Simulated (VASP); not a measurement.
Here is the system:

```
CELL_PARAMETERS angstrom
     11.37265     0.00000     0.00000
      0.00000     3.95013     0.00000
      0.00000     0.00000     4.52510
ATOMIC_POSITIONS crystal
  Sn 0.62163 0.25000 0.36954
  Sn 0.37837 0.75000 0.63046
  Sn 0.87837 0.75000 0.86954
  Sn 0.12163 0.25000 0.13046
  S  0.34750 0.25000 0.01060
  S  0.65250 0.75000 0.98940
  S  0.15250 0.75000 0.51060
  S  0.84750 0.25000 0.48940
```

Computed with PBE GGA, VASP's PBE PAW potentials (set 64) (plane waves; VASP 6.6.1). Numerical set-up: 300 eV cut-off, 2×4×3 Γ-centred mesh, Fermi-Dirac smearing of 0.050 eV, potentials Sn_d S.

At this cut-off the stress carries a Pulay error, which pulls relaxed volumes low.

### Question
Give the stress tensor in GPa (positive for a compressed cell).

### Answer

```
1.39  0.00  0.00
0.00  1.46  0.00
0.00  0.00  0.47
```
The pressure is its mean diagonal, 1.11 GPa.

The structure comes from a computed database's SnS entry; how it stands against other phases isn't given here. The cell was not relaxed at this level. The k-mesh is coarse (spacing up to 0.46 per Å, 2π included), so the numbers may not be converged in it.
